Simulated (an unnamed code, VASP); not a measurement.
# O: VASP beside the unnamed code

Wanted: the spread between two codes on one cell, functional and k mesh. The structure shown is the end of the VASP relaxation below.

Main program and level: unnamed code; plane waves, with VASP 6.6.1 beside it; single point at r2SCAN, single point at PBE and single point at LDA.

### 1. Set-up

The cell holds 2 atoms: 2 O. Its edges and angles: a = 12.000 Å, b = 12.500 Å, c = 13.000 Å, α = 90.0°, β = 90.0°, γ = 90.0°. Vacuum lies along a, b and c.

### 2. VASP: relaxation, r2SCAN

This run makes the geometry at which the two programs are then compared.

Lines of VASP's logs that name or quote its potential files are left out.

Input file INCAR:

```
SYSTEM = O
PREC = Accurate
ENCUT = 520
EDIFF = 1E-07
NELM = 100
ISMEAR = 0
SIGMA = 0.01
LREAL = .FALSE.
ALGO = Normal
METAGGA = R2SCAN
LASPH = .TRUE.
NBANDS = 15
ISPIN = 2
MAGMOM = 1 1
LORBIT = 11
LWAVE = .FALSE.
LCHARG = .FALSE.
NCORE = 4
IBRION = 2
NSW = 50
ISIF = 2
EDIFFG = -0.005
ISYM = 0
```

Input file POSCAR:

```
O
1.0
   12.0000000000      0.0000000000      0.0000000000
    0.0000000000     12.5000000000      0.0000000000
    0.0000000000      0.0000000000     13.0000000000
O
2
Direct
    0.5000000000      0.5000000000      0.4534615385
    0.5000000000      0.5000000000      0.5465384615
```

Input file KPOINTS:

```
Automatic mesh
0
Gamma
1 1 1
0 0 0
```

Potentials, in the order of the species: O (PBE family, release 64).

Launch:

```sh
> mpirun -np 4 vasp_std
```

Numbers of over 12 decimals in the logs are rounded to 6 here.

The program printed:

```text
[banner, memory and clock lines left out]
running    4 mpi-ranks, on    1 nodes
 distrk:  each k-point on    4 cores,    1 groups
 distr:  one band on    4 cores,    1 groups

 POSCAR found type information on POSCAR O
 POSCAR found :  1 types and       2 ions
|                                                                             |
|               ----> ADVICE to this user running VASP <----                  |
|                                                                             |
|     You enforced a specific xc type in the INCAR file but a different       |
|     [... a line on the potential file left out ...]
|     I HOPE YOU KNOW WHAT YOU ARE DOING!                                     |
|                                                                             |

 LDA part: xc-table for (None), standard interpolation
 POSCAR, INCAR and KPOINTS ok, starting setup
 FFT: planning ... GRIDC
 FFT: planning ... GRID_SOFT
 FFT: planning ... GRID
 WAVECAR not read
 entering main loop
       N       E                     dE             d eps       ncg     rms          rms(c)
DAV:   1     0.700306617353E+02    0.70031E+02   -0.30200E+03    92   0.387E+02
DAV:   2     0.657705731156E+01   -0.63454E+02   -0.63111E+02    83   0.106E+02
DAV:   3    -0.132932458761E+02   -0.19870E+02   -0.13105E+02   104   0.304E+01
DAV:   4    -0.161145906829E+02   -0.28213E+01   -0.28160E+01    88   0.122E+01
DAV:   5    -0.161887949748E+02   -0.74204E-01   -0.74201E-01    67   0.251E+00    0.631E+00
DAV:   6    -0.118283890681E+02    0.43604E+01   -0.23919E+00    60   0.116E+01    0.303E+00
DAV:   7    -0.118461005820E+02   -0.17712E-01   -0.26244E-01    88   0.428E+00    0.157E+00
DAV:   8    -0.118426169364E+02    0.34836E-02   -0.10297E-01    60   0.224E+00    0.496E-01
DAV:   9    -0.118507484309E+02   -0.81315E-02   -0.10642E-02    60   0.849E-01    0.246E-01
DAV:  10    -0.118522092523E+02   -0.14608E-02   -0.23341E-03    74   0.430E-01    0.105E-01
DAV:  11    -0.118533479036E+02   -0.11387E-02   -0.92918E-04    60   0.318E-01    0.277E-02
DAV:  12    -0.118537795867E+02   -0.43168E-03   -0.27073E-04    60   0.171E-01    0.113E-02
DAV:  13    -0.118539311918E+02   -0.15161E-03   -0.13500E-04    60   0.125E-01    0.721E-03
DAV:  14    -0.118539925303E+02   -0.61338E-04   -0.12967E-04    60   0.121E-01    0.469E-03
[...]
DAV:  21    -0.118545743693E+02   -0.11671E-04   -0.21786E-06    74   0.171E-02    0.316E-04
DAV:  22    -0.118545778577E+02   -0.34884E-05   -0.10234E-06    60   0.120E-02    0.202E-04
DAV:  23    -0.118545798558E+02   -0.19981E-05   -0.74534E-07    60   0.106E-02    0.144E-04
DAV:  24    -0.118545815332E+02   -0.16774E-05   -0.57374E-07    60   0.931E-03    0.102E-04
DAV:  25    -0.118545823292E+02   -0.79609E-06   -0.45971E-07    81   0.822E-03    0.537E-05
DAV:  26    -0.118545825238E+02   -0.19455E-06   -0.17536E-07    67   0.512E-03    0.322E-05
DAV:  27    -0.118545827639E+02   -0.24008E-06   -0.18636E-07    81   0.517E-03    0.192E-05
DAV:  28    -0.118545828111E+02   -0.47234E-07   -0.61339E-08    60   0.303E-03
   1 F= -.11854583E+02 E0= -.11854583E+02  d E =-.118546E+02  mag=     2.0000
[...]
2 F= -.11616235E+02 E0= -.11616235E+02  d E =0.238348E+00  mag=     2.0000
[...]
3 F= -.11860906E+02 E0= -.11860906E+02  d E =-.632337E-02  mag=     2.0000
 curvature:  -0.08 expect dE=-0.464E-05 dE for cont linesearch -0.464E-05
 ZBRENT: interpolating
 opt :   0.1248  next Energy=   -11.860910 (dE=-0.633E-02)
 bond charge predicted
       N       E                     dE             d eps       ncg     rms          rms(c)
DAV:   1    -0.118609090072E+02   -0.28601E-05   -0.26251E-04    67   0.109E-01    0.621E-03
DAV:   2    -0.118609072417E+02    0.17655E-05   -0.66068E-06    60   0.245E-02    0.280E-03
DAV:   3    -0.118609089721E+02   -0.17304E-05   -0.22504E-06    74   0.183E-02    0.135E-03
DAV:   4    -0.118609097200E+02   -0.74787E-06   -0.10062E-06    60   0.109E-02    0.462E-04
DAV:   5    -0.118609097494E+02   -0.29420E-07   -0.33135E-07    60   0.688E-03
   4 F= -.11860910E+02 E0= -.11860910E+02  d E =-.632694E-02  mag=     2.0000
 curvature:  -0.06 expect dE=-0.762E-08 dE for cont linesearch -0.762E-08
 trial: gam= 0.00000 g(F)=  0.122E-06 g(S)=  0.000E+00 ort =-0.112E-03 (trialstep = 0.825E+00)
 search vector abs. value=  0.122E-06
 reached required accuracy - stopping structural energy minimisation
```

Hardware: 4 MPI ranks of Intel Xeon 6975P-C (Granite Rapids), shared host.

Parts of OUTCAR (step 2):

```text
ion  position               nearest neighbor table
   1  0.500  0.500  0.453-   2 1.21
   2  0.500  0.500  0.547-   1 1.21

 Found      1 irreducible k-points:

   k-points           NKPTS =      1   k-points in BZ     NKDIM =      1   number of bands    NBANDS=     15

   dimension x,y,z NGX =    90 NGY =   96 NGZ =   98
   dimension x,y,z NGXF=   180 NGYF=  192 NGZF=  196

   ENCUT  =  520.0 eV  38.22 Ry    6.18 a.u.  22.31 23.24 24.17*2*pi/ulx,y,z

   NELECT =      12.0000    total number of electrons

 k-points in reciprocal lattice and weights: Automatic mesh
   0.00000000  0.00000000  0.00000000       1.000

 average (electrostatic) potential at core
       1 -87.4147       2 -87.4147

 E-fermi :  -7.4402

 spin component 1
 k-point     1 :       0.0000    0.0000    0.0000
  band No.  band energies     occupation
    ...
      3     -14.1275      1.00000
      4     -14.1275      1.00000
      5     -13.9368      1.00000
      6      -7.5298      1.00000
      7      -7.5297      1.00000
      8       0.0122      0.00000
      9       0.8396      0.00000
     10       0.8890      0.00000
     11       0.9602      0.00000
     12       0.9999      0.00000
    ...

 spin component 2
 k-point     1 :       0.0000    0.0000    0.0000
  band No.  band energies     occupation
      1     -32.8732      1.00000
      2     -19.5393      1.00000
      3     -12.8500      1.00000
      4     -11.6240      1.00000
      5     -11.6240      1.00000
      6      -4.0864      0.00000
      7      -4.0863      0.00000
      8       0.0432      0.00000
      9       0.9082      0.00000
     10       0.9253      0.00000
    ...

  Total       -0.0751385     -0.0760575     -0.0876968      0.0000001     -0.0000001     -0.0000003
  in kB       -0.0617360     -0.0624911     -0.0720543      0.0000001     -0.0000001     -0.0000002
  external PRESSURE =      -0.0654271 kB  Pullay stress =       0.0000000 kB

  energy-cutoff  :      520.00
  volume of cell :     1950.00
      direct lattice vectors                 reciprocal lattice vectors
    12.000000000  0.000000000  0.000000000     0.083333333  0.000000000  0.000000000
     0.000000000 12.500000000  0.000000000     0.000000000  0.080000000  0.000000000
     0.000000000  0.000000000 13.000000000     0.000000000  0.000000000  0.076923077

 POSITION                                       TOTAL-FORCE (eV/Angst)
 -----------------------------------------------------------------------------------
      6.00000      6.25000      5.88878        -0.000000      0.000002      0.001125
      6.00000      6.25000      7.11122         0.000000     -0.000002     -0.001125
 -----------------------------------------------------------------------------------
    total drift:                               -0.000002     -0.000001      0.000001

  FREE ENERGIE OF THE ION-ELECTRON SYSTEM (eV)
  ---------------------------------------------------
  free  energy   TOTEN  =       -11.8609097494 eV

  energy  without entropy=      -11.8609097494  energy(sigma->0) =      -11.86090975

 reached required accuracy - stopping structural energy minimisation

 total charge
# of ion       s       p       d       tot
------------------------------------------
    1        1.614   3.303   0.000   4.917
    2        1.614   3.303   0.000   4.917
--------------------------------------------------
tot          3.228   6.606   0.000   9.834

 magnetization (x)
# of ion       s       p       d       tot
------------------------------------------
    1        0.015   0.819   0.000   0.834
    2        0.015   0.819   0.000   0.834
--------------------------------------------------
tot          0.030   1.638   0.000   1.668
```

### 3. The unnamed code: single point, r2SCAN

The unnamed code runs on its default PAW (the set named soft_2) files.

The same cell, functional, mesh and smearing now go to the unnamed code, which takes its cutoff from its data sets.

Input file input.yaml:

```yaml
crystal:
  lattice:
    - [12.0, 0.0, 0.0]
    - [0.0, 12.5, 0.0]
    - [0.0, 0.0, 13.0]
  atoms:
    - { symbol: O, position: [0.5, 0.5, 0.45298284], spin: 1.0 }
    - { symbol: O, position: [0.5, 0.5, 0.54701716], spin: 1.0 }
hamiltonian:
  xc: r2scan
  pseudopotentials: { kind: paw }
magnetization:
  spin_polarized: true
kpoints:
  mp_grid: { grid: [1, 1, 1] }
scf:
  occupations: { method: gaussian, width: 0.01 }
  n_extra_bands: 7
output:
  forces: true
  eigenvalues: true
```

Launch:

```sh
> dft run input.yaml --threads 2 --pin off --max-ram 4608MiB --backend cpu --events-out ev --progress --plain --runs-dir out
```

The program printed:

```text
scf.n_extra_bands = 7 over 6 filled bands (N_el = 12.0): the run solves 13 bands
Engine: dft, aarch64-unknown-linux-gnu
Pseudopotentials: kind: paw
Pseudopotential: O, paw, valence charge 6, recommended cutoff 500 eV (meta_gga), O.paw
Functional definition: r2SCAN
  parameter k0 = 0.174
  parameter k1 = 0.065
  parameter a1 = 4.9479
  exchange = r2scan_x(k0 = k0, k1 = k1, a1 = a1)
  correlation = r2scan_c
Crystal: 2 atoms, lattice volume = 1950.000 Å³
Basis set: ecut = 500 eV, 49521 PW (Γ), exchange–correlation on 360×384×384 points (64 copies of the dense FFT grid, shifted against one another)
Bands: 13, of which v1, the nominal top of the filled ones, is band 6 counted from 1 (5 counted from 0)
Symmetry: 8 space group operations
Space group: Pmmm (ITA 47), of the structure as read, at distance tolerance 1.2e-4 Å
Magnetic group: BNS 47.249 (UNI 347), of the structure as read, at distance tolerance 1.2e-4 Å
k-points: 1
Non-local potential: O, projectors of the file, l = 0: 2, l = 1: 2, l = 2: 1
PAW form: soft (Blöchl's): semilocal exchange-correlation on the pseudo side does not see the compensation charge
PAW frozen core: O, regenerated for the run's functional (the file was generated under x = pbe(κ = 0.804, μ = 0.219515), c = pbe(β = 0.066725))
PAW one-centre angular grid: O, 302 points (default); XC on 160 Gauss nodes
Initial density: superposition of atomic densities (neutral atoms: chi_scale 0, normalization atom)
Starting moments: Σ|m| = 2 μB on 2 of 2 sites
Initial wavefunctions: pseudopotential atomic-orbital guess
Functional: x = r2scan, c = r2scan; τ floored in thin density (d = 2e-4 eV/Å³)
SCF iter   1: F=—  HF=-1131.418118 eV  |F-HF|=—  |Δ(HF+E_count)|=         —  Δρ=8.73e-3 (↑8.73e-3 ↓4.61e-3)  dr2=5.36e-1  dr2_τ=6.53e-2  dr2_m=5.33e-1  M=2.000 μB ∫|m|=2.021 μB  β_m=1.00  ethr=3.10e-3  ⟨swp⟩=8.0  Hψ=176  notcnv=0
preconditioner: auto → Resta (q_TF=auto, 1.168 Å⁻¹)  ε∞=1.0  [insulator: Δε(μ)=2.029 eV  Ē_g=12.125 eV  σ=0.010 eV  W_gap=1.00  n_scr=56 (ndim 8)  ℏωp=2.4 eV  f_vac=0.952  D(μ)=0.00/eV (n_scr^D=0)  ε∞_Penn≈1.0  vacuum switching on, ρ_ref=1.1e-2 e/Å³]
spin=Collinear: Resta preconditioning applied to the charge; magnetization (m = ρ↑ − ρ↓) channel mixes plain (no charge-response kernel on spin).
SCF iter   2: F=—  HF=-1131.764020 eV  |F-HF|=—  |Δ(HF+E_count)|=   3.46e-1  Δρ=3.39e-3 (↑3.39e-3 ↓2.38e-3)  dr2=1.77e-1  dr2_τ=5.66e-3  dr2_m=2.51e-2  M=2.000 μB ∫|m|=2.068 μB  β_m=1.00  ethr=3.10e-3  ⟨swp⟩=2.0  Hψ=64  notcnv=0  defer=4  κ⁻¹=1.0e0(r=1)
spin-set hold released at iteration 2 (site moments show no strong build): the magnetisation degrees of freedom join the quasi-Newton model from the next iteration; the mixer history was kept
SCF iter   3: F=—  HF=-1131.809722 eV  |F-HF|=—  |Δ(HF+E_count)|=   4.57e-2  Δρ=7.45e-4 (↑7.45e-4 ↓6.81e-4)  dr2=5.58e-3  dr2_τ=5.25e-4  dr2_m=1.58e-3  M=2.000 μB ∫|m|=2.082 μB  β_m=1.20  ethr=1.47e-3  ⟨swp⟩=3.0  Hψ=56  notcnv=0  defer=4  κ⁻¹=1.6e-1(r=2)
SCF iter   4: F=—  HF=-1131.877806 eV  |F-HF|=—  |Δ(HF+E_count)|=   6.81e-2  Δρ=4.00e-4 (↑3.90e-4 ↓4.00e-4)  dr2=2.31e-3  dr2_τ=8.49e-5  dr2_m=3.66e-5  M=2.000 μB ∫|m|=2.088 μB  β_m=1.20  ethr=4.65e-5  ⟨swp⟩=5.0  Hψ=54  notcnv=0  defer=4  κ⁻¹=2.7e-3(r=3)
SCF iter   5: F=—  HF=-1131.933852 eV  |F-HF|=—  |Δ(HF+E_count)|=   5.60e-2  Δρ=1.90e-4 (↑1.90e-4 ↓1.86e-4)  dr2=5.09e-4  dr2_τ=1.83e-5  dr2_m=1.01e-5  M=2.000 μB ∫|m|=2.090 μB  β_m=1.20  ethr=1.93e-5  ⟨swp⟩=3.5  Hψ=61  notcnv=0  defer=4  κ⁻¹=6.5e-4(r=4)
SCF iter   6: F=—  HF=-1131.954549 eV  |F-HF|=—  |Δ(HF+E_count)|=   2.07e-2  Δρ=2.36e-5 (↑2.27e-5 ↓2.36e-5)  dr2=6.84e-6  dr2_τ=1.11e-6  dr2_m=1.21e-6  M=2.000 μB ∫|m|=2.091 μB  β_m=1.20  ethr=4.24e-6  ⟨swp⟩=3.5  Hψ=51  notcnv=0  defer=4  κ⁻¹=6.0e-5(r=5)
SCF iter   7: F=—  HF=-1131.955263 eV  |F-HF|=—  |Δ(HF+E_count)|=   7.14e-4  Δρ=1.39e-5 (↑1.39e-5 ↓1.08e-5)  dr2=1.65e-6  dr2_τ=3.24e-7  dr2_m=2.32e-7  M=2.000 μB ∫|m|=2.091 μB  β_m=1.20  ethr=5.70e-8  ⟨swp⟩=3.0  Hψ=56  notcnv=0  defer=4  κ⁻¹=4.6e-6(r=6)
SCF iter   8: F=—  HF=-1131.955488 eV  |F-HF|=—  |Δ(HF+E_count)|=   2.25e-4  Δρ=7.76e-6 (↑7.76e-6 ↓6.37e-6)  dr2=5.06e-7  dr2_τ=1.11e-7  dr2_m=3.84e-8  M=2.000 μB ∫|m|=2.091 μB  β_m=1.20  ethr=1.38e-8  ⟨swp⟩=3.5  Hψ=55  notcnv=0  defer=4  κ⁻¹=4.6e-7(r=7)
SCF iter   9: F=—  HF=-1131.955609 eV  |F-HF|=—  |Δ(HF+E_count)|=   1.21e-4  Δρ=1.83e-6 (↑1.83e-6 ↓1.67e-6)  dr2=5.35e-8  dr2_τ=5.41e-9  dr2_m=7.19e-10  M=2.000 μB ∫|m|=2.091 μB  β_m=1.20  ethr=8.33e-10  ⟨swp⟩=12.5  Hψ=220  notcnv=0  κ⁻¹=2.3e-8(r=8)
SCF iter  10: F=-1131.955613 eV  HF=-1131.955613 eV  |F-HF|=1.03e-7  |Δ(HF+E_count)|=   3.92e-6  Δρ=5.79e-7 (↑5.59e-7 ↓5.79e-7)  dr2=5.33e-9  dr2_τ=4.88e-10  dr2_m=1.08e-10  M=2.000 μB ∫|m|=2.091 μB  ethr=4.46e-10  ⟨swp⟩=8.5  Hψ=145  notcnv=0
SCF 1 converged in 10 iterations: F = -1131.955613 eV  dr2 = 5.33e-9
  greatest PAW one-centre occupation: 0.892 electrons in one spin orbital (limit 2), on the O atom at site 1 (counted from 0), in its partial waves of l = 0
iteration 10: the least curvature of the free energy that was read at this close is 0.577 (0.703 in the run's own bands): not negative
this state was not tested for a lower state beside it, because the mixer in use, unlike msr1, does not test its closes by its own steps (another_mixer; see scf.mixing.algorithm and scf.lower_state_search)
SCF converged after 10 iterations
Magnetization: 2.0000 μB (7.0000 up, 5.0000 down)
Absolute magnetization: 2.0925 μB (∫|ρ↑−ρ↓|, with the PAW one-centre terms)
Spin contamination: 0.0105 ħ² per cell (⟨S²⟩ above its minimum at these occupations)
Per-site moments (μB) at R_I (Å): [(0.586365, 0.504259), (0.586365, 0.504259)]
Free energy (F): -1131.955613 eV
Harris-Foulkes:  -1131.955613 eV  (|F-HF|=1.03e-7)
Internal energy: -1131.955613 eV  (E = F + TS)
E sigma→0 (E₀):  -1131.955613 eV
Fermi energy:    -5.763005 eV
--- Per-component energies (eV) ---
  E_band       = -201.345865
  E_kinetic    = 342.143462
  E_local      = -2223.888213  (includes V_loc(G=0)·N_el)
  E_nonlocal   = 97.078568
  E_hartree    = 923.299626
  E_xc         = -141.440454
  E_vxc        = -206.514402  (∫ρ·V_xc dr)
  E_paw        = -318.765056  (= ΣΔE_a)
  E_vpaw       = -72.407999  (= ΣTr[D̂ρ^β])
  E_aug_tail   = 0.001932  (compensation charges beyond the density's cutoff)
  E_vtau       = 15.642318  (kinetic-family band-sum trace: ∫τ·v_τ [+ j·A + Jᵃ·Aᵃ] dr)
  E_ewald      = 189.678403
  E_core_change = -0.063882  (= ΣΔE_core)
  E_smearing   = -0.000000  (= −TS)
  E_closure    = -0.000000  (closes the sum)
  Σ components = -1131.955613   (vs F -1131.955613, Δ=0.00e0)
--- Forces (eV/Å), atoms counted from 1 ---
  atom   1  O      0.00000000     0.00000000     1.23099850
  atom   2  O      0.00000000     0.00000000    -1.23099850
  max |Σ_I F_I| component: 0.00e0 eV/Å
--- Band table (eV) ---
  k-point 0 ↑: bands = [... 2 lower, -14.0702, -14.0702, -13.9534, -7.4650, -7.4650, 0.0288, 0.8565, 0.9056, ... 3 higher]
  k-point 0 ↓: bands = [... 2 lower, -12.8344, -11.5894, -11.5894, -4.0610, -4.0610, 0.0591, 0.9259, 0.9378, ... 3 higher]
```

Wall time 11 min (2 threads of Arm Neoverse V1, shared host); peak memory 3.6 GiB.

The column dr2 measures how far the density is from self-consistency, as an energy; F and HF (Harris–Foulkes) agree once it is small.

### 4. Side by side

Known differences besides the PAW data sets themselves: VASP keeps PBE cores, the unnamed code makes them for the functional; the cutoff is 500 eV in the unnamed code and 520 eV in VASP; site moments are counted in spheres of each program's own size. Total energies have different zeros and are not compared.

The two programs side by side:

| quantity | unnamed code | VASP | difference |
| --- | --- | --- | --- |
| gap on the k mesh (eV) | 3.404 | 3.443 | -0.039 |
| total moment (μB) | 2.00 | 2.00 | 0.00 |
| moment on O1 (μB) | 0.59 | 0.83 | -0.25 |
| moment on O2 (μB) | 0.59 | 0.83 | -0.25 |

At this near-relaxed geometry the largest component of a force difference is 1230 meV/Å.

### 5. Further runs

The difference is large enough to ask for its cause, so further runs change the set-up of one program at a time, as the table lists.

| run | r.m.s. force difference (meV/Å) |
| --- | --- |
| as above | 710 |
| cores kept as stored, as VASP does | 716 |

The further unnamed-code run took 11 min on 2 threads of Arm Neoverse V1, shared host.

(Part 1 of 2 ends here.)

[Lines on the potential files, build, host, timing and source positions are cut from VASP's logs without a mark.]

[Logs are printed without paths, hosts, clocks, repeated set-up lines and the standing remarks that a program may print on its own settings, such as how far it seeks lower states.]

[Hosts, paths, dates, database ids (printed as entryN), source tags and the programs' standing remarks are cut or masked in the printed files.]
